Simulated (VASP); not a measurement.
# Pd: surface energy and work function by face, part 3 of 4

Which face of Pd is cheapest, and which holds its electrons hardest?

VASP 6.6.1; PBE; plane waves and PAW (Pd).

So far. Step 4 (Surface relaxation, 7 atoms, face Pd(111)): The run ended after 2 ionic steps, 0.000 eV below its first step, once the forces on the free atoms met EDIFFG = -0.03. Step 5 (Potential and states of the slab, 7 atoms, face Pd(111)): The vacuum level lies 5.26 eV above the Fermi level at the upper face; both faces agree, as the slab has next to no dipole.

## (6) Surface relaxation, 7 atoms, face Pd(100)

INCAR reads:

```
SYSTEM = Pd
PREC = Normal
ENCUT = 320
EDIFF = 1E-05
NELM = 120
ISMEAR = 1
SIGMA = 0.15
LREAL = .FALSE.
ALGO = Fast
GGA = PE
NBANDS = 43
LASPH = .TRUE.
LORBIT = 11
LWAVE = .FALSE.
LCHARG = .FALSE.
KPAR = 4
IBRION = 2
NSW = 40
ISIF = 2
EDIFFG = -0.03
POTIM = 0.4
MAXMIX = 40
```

POSCAR reads:

```
Pd
1.0
    2.7848476653      0.0000000000      0.0000000000
    0.0000000000      2.7848476653      0.0000000000
    0.0000000000      0.0000000000     26.8151080122
Pd
7
Direct
    0.0000000000      0.0000000000      0.2796930700
    0.5000000000      0.5000000000      0.3531287200
    0.0000000000      0.0000000000      0.4265643600
    0.5000000000      0.5000000000      0.5000000000
    0.0000000000      0.0000000000      0.5734356400
    0.5000000000      0.5000000000      0.6468712800
    0.0000000000      0.0000000000      0.7203069300
```

KPOINTS reads:

```
Automatic mesh
0
Gamma
11 11 1
0 0 0
```

PAW data sets: Pd (PBE family, release 64).

On the command line:

```bash
> mpirun -np 4 vasp_std
```

Log:

```text
[... set-up lines as in an earlier step ...]
 entering main loop
       N       E                     dE             d eps       ncg     rms          rms(c)
DAV:   1     0.346414004892E+03    0.34641E+03   -0.26379E+04  1873   0.100E+03
DAV:   2    -0.214460775523E+02   -0.36786E+03   -0.35091E+03  2068   0.262E+02
DAV:   3    -0.362815010937E+02   -0.14835E+02   -0.13988E+02  2087   0.494E+01
DAV:   4    -0.367701844096E+02   -0.48868E+00   -0.48214E+00  2084   0.874E+00
DAV:   5    -0.367847398933E+02   -0.14555E-01   -0.14547E-01  2127   0.154E+00    0.169E+01
RMM:   6    -0.351199220978E+02    0.16648E+01   -0.51191E+00  1817   0.124E+01    0.841E+00
RMM:   7    -0.351161349378E+02    0.37872E-02   -0.79238E-01  1816   0.343E+00    0.442E+00
RMM:   8    -0.361506932970E+02   -0.10346E+01   -0.10526E+00  1836   0.473E+00    0.101E+01
RMM:   9    -0.358786969258E+02    0.27200E+00   -0.66244E-01  1819   0.362E+00    0.789E+00
RMM:  10    -0.351327758794E+02    0.74592E+00   -0.31215E-01  1815   0.259E+00    0.264E+00
RMM:  11    -0.350924139686E+02    0.40362E-01   -0.70941E-02  1817   0.118E+00    0.247E+00
RMM:  12    -0.350478683745E+02    0.44546E-01   -0.22634E-02  1818   0.667E-01    0.109E+00
RMM:  13    -0.350386593647E+02    0.92090E-02   -0.34524E-03  1819   0.264E-01    0.460E-01
RMM:  14    -0.350377160622E+02    0.94330E-03   -0.14644E-03  1821   0.136E-01    0.402E-01
RMM:  15    -0.350364536243E+02    0.12624E-02   -0.10796E-03  1845   0.128E-01    0.138E-01
RMM:  16    -0.350362380707E+02    0.21555E-03   -0.67784E-04  1821   0.977E-02    0.780E-02
RMM:  17    -0.350362217032E+02    0.16368E-04   -0.12523E-04  1735   0.493E-02    0.505E-02
RMM:  18    -0.350362577379E+02   -0.36035E-04   -0.79316E-05  1624   0.395E-02    0.207E-02
RMM:  19    -0.350363362907E+02   -0.78553E-04   -0.29345E-05  1171   0.199E-02    0.269E-02
RMM:  20    -0.350363971749E+02   -0.60884E-04   -0.20655E-05  1116   0.143E-02    0.615E-03
RMM:  21    -0.350364407032E+02   -0.43528E-04   -0.91824E-06  1048   0.100E-02    0.745E-03
RMM:  22    -0.350364730845E+02   -0.32381E-04   -0.48935E-06  1025   0.767E-03    0.307E-03
RMM:  23    -0.350365105291E+02   -0.37445E-04   -0.20420E-06   521   0.426E-03    0.322E-03
RMM:  24    -0.350365260825E+02   -0.15553E-04   -0.59152E-07   431   0.362E-03    0.204E-03
RMM:  25    -0.350365396909E+02   -0.13608E-04   -0.86672E-07   380   0.346E-03    0.555E-04
RMM:  26    -0.350365410113E+02   -0.13204E-05   -0.17284E-07   246   0.292E-03
   1 F= -.35036541E+02 E0= -.35032660E+02  d E =-.350365E+02
 curvature:   0.00 expect dE= 0.000E+00 dE for cont linesearch  0.000E+00
 trial: gam= 0.00000 g(F)=  0.184E-02 g(S)=  0.000E+00 ort = 0.000E+00 (trialstep = 0.100E+01)
 search vector abs. value=  0.184E-02
 bond charge predicted
       N       E                     dE             d eps       ncg     rms          rms(c)
DAV:   1    -0.350375481009E+02   -0.10084E-02   -0.42487E-01  1845   0.262E+00    0.106E-01
RMM:   2    -0.350377518040E+02   -0.20370E-03   -0.51783E-03  1820   0.399E-01    0.649E-02
RMM:   3    -0.350379968065E+02   -0.24500E-03   -0.82731E-04  1841   0.156E-01    0.680E-02
RMM:   4    -0.350380142331E+02   -0.17427E-04   -0.17274E-04  1792   0.697E-02    0.501E-02
RMM:   5    -0.350379972384E+02    0.16995E-04   -0.58906E-05  1637   0.400E-02    0.197E-02
RMM:   6    -0.350379932410E+02    0.39974E-05   -0.19696E-05  1050   0.208E-02
   2 F= -.35037993E+02 E0= -.35034071E+02  d E =-.145223E-02
[...]
3 F= -.35038483E+02 E0= -.35034537E+02  d E =-.194242E-02
[...]
4 F= -.35038628E+02 E0= -.35034628E+02  d E =-.208746E-02
[...]
5 F= -.35038692E+02 E0= -.35034720E+02  d E =-.215061E-02
[...]
6 F= -.35038695E+02 E0= -.35034708E+02  d E =-.215429E-02
[...]
7 F= -.35038701E+02 E0= -.35034723E+02  d E =-.216008E-02
[...]
8 F= -.35038702E+02 E0= -.35034719E+02  d E =-.216085E-02
 curvature:  -0.77 expect dE=-0.137E-03 dE for cont linesearch -0.617E-05
 ZBRENT: accuracy reached
 trial: gam= 0.16332 g(F)=  0.179E-03 g(S)=  0.000E+00 ort =-0.122E-03 (trialstep = 0.127E+01)
 search vector abs. value=  0.188E-03
 bond charge predicted
       N       E                     dE             d eps       ncg     rms          rms(c)
DAV:   1    -0.350387976571E+02   -0.98651E-04   -0.69617E-02  1809   0.107E+00    0.433E-02
RMM:   2    -0.350388505069E+02   -0.52850E-04   -0.66385E-04  1814   0.152E-01    0.257E-02
RMM:   3    -0.350388553458E+02   -0.48389E-05   -0.12605E-04  1755   0.594E-02    0.252E-02
RMM:   4    -0.350388686285E+02   -0.13283E-04   -0.27323E-05  1082   0.265E-02    0.165E-02
RMM:   5    -0.350388764398E+02   -0.78113E-05   -0.17340E-05   965   0.186E-02
   9 F= -.35038876E+02 E0= -.35034837E+02  d E =-.174578E-03
 trial-energy change:   -0.000175  1 .order   -0.000145   -0.000202   -0.000088
 step:   2.2580(harm=  2.2580)  dis= 0.00352  next Energy=   -35.038881 (dE=-0.179E-03)
 reached required accuracy - stopping structural energy minimisation
```

It took 33 s on 4 MPI ranks of Intel Xeon 6975P-C (Granite Rapids), shared host; peak memory 0.74 GiB; 2.1 min of CPU time.

Parts of OUTCAR (step 6):

```text
   k-points           NKPTS =     21   k-points in BZ     NKDIM =     21   number of bands    NBANDS=     43

   ENCUT  =  320.0 eV  23.52 Ry    4.85 a.u.   4.06  4.06 39.11*2*pi/ulx,y,z

   NELECT =      70.0000    total number of electrons

 E-fermi :   2.2740

 k-point     1 :       0.0000    0.0000    0.0000
  band No.  band energies     occupation
    ...
     34       2.0288      2.04298
     35       2.1933      1.78051
     36       2.1933      1.78051
     37       2.2245      1.52557
     38       2.2583      1.17567
     39       2.4642     -0.07037
     40       2.4642     -0.07037
     41       2.9937     -0.00000
     42       4.3444     -0.00000
     43       5.2199     -0.00000

  Total       -2.4862620     -2.4862620     -0.6162380      0.0000000      0.0000000      0.0000000
  in kB      -19.1546856    -19.1546856     -4.7476276      0.0000000      0.0000000      0.0000000
  external PRESSURE =     -14.3523330 kB  Pullay stress =       0.0000000 kB

 POSITION                                       TOTAL-FORCE (eV/Angst)
 -----------------------------------------------------------------------------------
      0.00000      0.00000      7.51082        -0.000000     -0.000000      0.006214
      1.39242      1.39242      9.45884         0.000000      0.000000      0.012154
      2.78485      0.00000     11.43679         0.000000      0.000000     -0.016791
      1.39242      1.39242     13.40755         0.000000     -0.000000     -0.000000
      0.00000      2.78485     15.37832         0.000000     -0.000000      0.016791
      1.39242      1.39242     17.35627        -0.000000     -0.000000     -0.012154
      0.00000      0.00000     19.30429        -0.000000     -0.000000     -0.006214
 -----------------------------------------------------------------------------------
    total drift:                               -0.000000      0.000000     -0.000000

  FREE ENERGIE OF THE ION-ELECTRON SYSTEM (eV)
  ---------------------------------------------------
  free  energy   TOTEN  =       -35.0388764398 eV

  energy  without entropy=      -35.0267573026  energy(sigma->0) =      -35.03483673

[... 1 part as in an earlier step ...]

[... 15 further parts left out ...]
```

The run keeps the 16 symmetry operations of its start, so it cannot find a distortion of lower symmetry.

The steps of the relaxation:

| step | energy less that of the first step (eV) | largest force (eV/Å) |
| --- | --- | --- |
| 1 | 0.0000 | 0.1149 |
| 2 | -0.0015 | 0.0593 |
| 3 | -0.0019 | 0.0347 |
| 4 | -0.0021 | 0.0492 |
| 5 | -0.0022 | 0.0363 |
| 6 | -0.0022 | 0.0438 |
| 7 | -0.0022 | 0.0385 |
| 8 | -0.0022 | 0.0411 |
| 9 | -0.0023 | 0.0168 |

The atoms that moved most (Å):

| atom | dx | dy | dz | length |
| --- | --- | --- | --- | --- |
| Pd1 | 0.000 | 0.000 | 0.011 | 0.011 |
| Pd7 | 0.000 | 0.000 | -0.011 | 0.011 |
| Pd2 | 0.000 | 0.000 | -0.010 | 0.010 |
| Pd6 | 0.000 | 0.000 | 0.010 | 0.010 |

Final coordinates:

```xyz
7
Lattice="2.7848 0.0000 0.0000 0.0000 2.7848 0.0000 0.0000 0.0000 26.8151" Properties=species:S:1:pos:R:3
Pd    0.0000    0.0000    7.5108
Pd    1.3924    1.3924    9.4588
Pd    0.0000    0.0000   11.4368
Pd    1.3924    1.3924   13.4076
Pd    0.0000    0.0000   15.3783
Pd    1.3924    1.3924   17.3563
Pd    0.0000    0.0000   19.3043
```

Numbers from this step:

- electronic cycles: 59
- free energy (TOTEN): -35.04 eV
- energy at zero smearing: -35.03 eV
- Fermi energy: 2.274 eV

The run ended after 9 ionic steps, 0.002 eV below its first step, once the forces on the free atoms met EDIFFG = -0.03.

## (7) Vacuum level and density of states, 7 atoms, face Pd(100)

INCAR reads:

```
SYSTEM = Pd
PREC = Normal
ENCUT = 320
EDIFF = 1E-06
NELM = 120
ISMEAR = 1
SIGMA = 0.15
LREAL = .FALSE.
ALGO = Fast
GGA = PE
NBANDS = 43
LASPH = .TRUE.
LORBIT = 11
LWAVE = .FALSE.
LCHARG = .TRUE.
KPAR = 4
IDIPOL = 3
LDIPOL = .TRUE.
DIPOL = 0.5 0.5 0.5
LVHAR = .TRUE.
LVACPOTAV = .TRUE.
NEDOS = 1500
```

POSCAR reads:

```
Pd
1.0
    2.7848476653      0.0000000000      0.0000000000
    0.0000000000      2.7848476653      0.0000000000
    0.0000000000      0.0000000000     26.8151080122
Pd
7
Direct
    0.0000000000      0.0000000000      0.2800965408
    0.5000000000      0.5000000000      0.3527429254
    0.0000000000      0.0000000000      0.4265054160
    0.5000000000      0.5000000000      0.5000000000
    0.0000000000      0.0000000000      0.5734945840
    0.5000000000      0.5000000000      0.6472570746
    0.0000000000      0.0000000000      0.7199034592
```

KPOINTS is that of step 6.

On the command line:

```bash
> mpirun -np 4 vasp_std
```

Log:

```text
[... set-up lines as in an earlier step ...]
 entering main loop
       N       E                     dE             d eps       ncg     rms          rms(c)
DAV:   1     0.346760647654E+03    0.34676E+03   -0.26384E+04  1873   0.100E+03
DAV:   2    -0.214447319560E+02   -0.36821E+03   -0.35155E+03  2068   0.262E+02
DAV:   3    -0.362905735453E+02   -0.14846E+02   -0.14016E+02  2084   0.494E+01
DAV:   4    -0.367806322422E+02   -0.49006E+00   -0.48325E+00  2111   0.873E+00
DAV:   5    -0.367942643913E+02   -0.13632E-01   -0.13622E-01  2111   0.150E+00    0.170E+01
RMM:   6    -0.351333406817E+02    0.16609E+01   -0.51215E+00  1846   0.124E+01    0.845E+00
RMM:   7    -0.375138518866E+02   -0.23805E+01   -0.15114E+00  1887   0.507E+00    0.139E+01
RMM:   8    -0.351951511568E+02    0.23187E+01   -0.73516E-01  1935   0.401E+00    0.416E+00
RMM:   9    -0.356209623125E+02   -0.42581E+00   -0.10136E+00  1991   0.438E+00    0.796E+00
RMM:  10    -0.352351691650E+02    0.38579E+00   -0.49665E-01  1899   0.352E+00    0.457E+00
RMM:  11    -0.350753772268E+02    0.15979E+00   -0.82718E-02  1886   0.129E+00    0.182E+00
RMM:  12    -0.350576800091E+02    0.17697E-01   -0.21333E-02  1939   0.651E-01    0.163E+00
RMM:  13    -0.350401274250E+02    0.17553E-01   -0.10005E-02  1925   0.446E-01    0.354E-01
RMM:  14    -0.350389630936E+02    0.11643E-02   -0.13899E-03  1945   0.142E-01    0.194E-01
RMM:  15    -0.350385683566E+02    0.39474E-03   -0.41127E-04  1974   0.811E-02    0.812E-02
RMM:  16    -0.350385304001E+02    0.37956E-04   -0.13517E-04  2006   0.454E-02    0.302E-02
RMM:  17    -0.350385712026E+02   -0.40802E-04   -0.10952E-04  2046   0.387E-02    0.244E-02
RMM:  18    -0.350386292842E+02   -0.58082E-04   -0.26983E-05  1909   0.169E-02    0.344E-02
RMM:  19    -0.350387165913E+02   -0.87307E-04   -0.31208E-05  2022   0.178E-02    0.720E-03
RMM:  20    -0.350387629849E+02   -0.46394E-04   -0.92808E-06  1557   0.955E-03    0.474E-03
RMM:  21    -0.350388044497E+02   -0.41465E-04   -0.41561E-06  1380   0.614E-03    0.533E-03
RMM:  22    -0.350388370916E+02   -0.32642E-04   -0.16777E-06  1217   0.445E-03    0.218E-03
RMM:  23    -0.350388598118E+02   -0.22720E-04   -0.12930E-06  1190   0.282E-03    0.164E-03
RMM:  24    -0.350388672781E+02   -0.74663E-05   -0.49927E-07   669   0.151E-03    0.632E-04
RMM:  25    -0.350388699923E+02   -0.27142E-05   -0.29581E-07   589   0.135E-03    0.256E-04
RMM:  26    -0.350388704611E+02   -0.46882E-06   -0.87021E-08   406   0.109E-03
 [... a notice as in an earlier step ...]

   1 F= -.35038870E+02 E0= -.35034829E+02  d E =-.121255E-01
```

Elapsed: 12 s, on 4 MPI ranks; peak memory 0.72 GiB.

From OUTCAR (step 7):

```text
   NELECT =      70.0000    total number of electrons

 dipolmoment           0.000000      0.000000      0.000000 electrons x Angstroem

 E-fermi :   2.2737

 k-point     1 :       0.0000    0.0000    0.0000
  band No.  band energies     occupation
    ...
     34       2.0286      2.04297
     35       2.1931      1.77995
     36       2.1931      1.77995
     37       2.2245      1.52408
     38       2.2582      1.17456
     39       2.4639     -0.07037
     40       2.4639     -0.07037
     41       2.9929     -0.00000
     42       4.3445     -0.00000
     43       5.2203     -0.00000

  Total       -2.4930916     -2.4930916     -0.6422240      0.0000000     -0.0000000      0.0000000
  in kB      -19.2073026    -19.2073026     -4.9478288      0.0000000     -0.0000000      0.0000000
  external PRESSURE =     -14.4541446 kB  Pullay stress =       0.0000000 kB

 POSITION                                       TOTAL-FORCE (eV/Angst)
 -----------------------------------------------------------------------------------
      0.00000      0.00000      7.51082         0.000000     -0.000000      0.010009
      1.39242      1.39242      9.45884        -0.000000     -0.000000      0.013421
      0.00000      0.00000     11.43679        -0.000000      0.000000     -0.022960
      1.39242      1.39242     13.40755        -0.000000     -0.000000      0.000000
      0.00000      0.00000     15.37832         0.000000      0.000000      0.022960
      1.39242      1.39242     17.35627        -0.000000     -0.000000     -0.013421
      0.00000      0.00000     19.30429        -0.000000     -0.000000     -0.010009
 -----------------------------------------------------------------------------------
    total drift:                                0.000000      0.000000      0.000000

  FREE ENERGIE OF THE ION-ELECTRON SYSTEM (eV)
  ---------------------------------------------------
  free  energy   TOTEN  =       -35.0388704611 eV

  energy  without entropy=      -35.0267449234  energy(sigma->0) =      -35.03482862

 vacuum level on the upper side and lower side of the slab         7.349         7.349

[... 8 parts as in an earlier step ...]

[... 9 further parts left out ...]
```

This step gave:

```
electronic cycles                          : 26
vacuum levels                              : 7.361, 7.361 eV
work functions of the upper and lower face : 5.087, 5.087 eV
```

The planar average of the electrostatic potential oscillates, so the rows of the table below give means over windows of 2.01 Å about each position, cut where the curve ends. Its maxima inside the range that stand out by 2 % of the span (Å: eV): 8.5: -0.886, 10.5: -0.912, 12.4: -0.851, 14.4: -0.851, 16.3: -0.912, 18.3: -0.886. Its minima: 7.5: -16.1, 9.5: -16.3, 11.4: -16.3, 13.4: -16.3, 15.4: -16.3, 17.3: -16.3, 19.3: -16.1.

Zero at the Fermi level. The planar average of the electrostatic potential by height; means over each step:

height (Å), planar average of the electrostatic potential (eV) and a bar from the least value:
```
     1.00        5.1 ##############################
     3.01        5.1 ##############################
     5.02        4.9 ##############################
     7.03       -6.9 #####
     9.04       -9.2 
    11.05       -9.1 
    13.06       -9.2 
    15.07       -9.1 
    17.08       -9.1 
    19.09       -8.8 #
    21.10        4.0 ############################
    23.11        5.1 ##############################
    25.12        5.1 ##############################
```

Density of states in the PAW spheres, an atom over height of the layer and energy from the Fermi level.

Ten even steps from '0' (0.00 states/eV) to '9' (2.93 states/eV), each cell a mean:
```
1111111
7887887
8767678
9655569
8576758
8456548
8555558
7898987
5576755
5555555
4645464
4855584
2776772
0355530
0011100
0000000
0000000
0000000
0000000
0000000
0000000
0000000
```
Columns: height of the layer (Å) from 7.5 to 19.3; rows upwards: energy from the Fermi level (eV) from -7.9 to 0.5.

Valence density in the ca plane at fractional y = 0.000, with atoms of Pd within 0.2 Å of it. It is the smooth field of the valence electrons, not physical close to the nuclei.

Ten even steps from '0' (0.0 e/Å³) to '9' (5.6 e/Å³), each cell a mean:
```
20000003685100000137741000001487300000000000
10000001332000000013320000000233100000000000
00000000110000000001100000000011000000000000
00000000000000000000000000000000000000000000
00000000000000000000000000000000000000000000
00000001221000000012210000000122100000000000
10000002564100000025531000001365200000000000
20000003896200000149951000002598410000000000
```
Columns run along c (16.0 Å, from fractional 0.31 to 0.91 of the cell), rows up along a (2.8 Å). Atoms in or near the plane, at fractional coordinates: Pd at (0.43, 0.00), Pd at (0.57, 0.00), Pd at (0.72, 0.00).

The map of layer states is cut here 0.5 eV above the Fermi level, so it leaves out the states above that.

The vacuum level lies 5.09 eV above the Fermi level at the upper face; both faces agree, as the slab has next to no dipole.

The program found no field-free point at its default tolerance, and its printed vacuum level lies off the flat part of the planar average, by -0.01 eV at the upper face; the levels here are read from the flat part.

On this mesh the fine structure of the density of states is sampling noise, and high empty states may be cut by the number of bands.

(Part 3 of 4 ends here.)

[Lines on the potential files, build, host, timing and source positions are cut from VASP's logs without a mark.]

[Logs are printed without paths, hosts, clocks, repeated set-up lines and the standing remarks that a program may print on its own settings, such as how far it seeks lower states.]

[Hosts, paths, dates, database ids (printed as entryN), source tags and the programs' standing remarks are cut or masked in the printed files.]

[Runs that stopped without an error message from VASP are left out.]

[In band tables of VASP the shares of atoms and orbitals are scaled to a sum of 1 inside the atoms' spheres.]
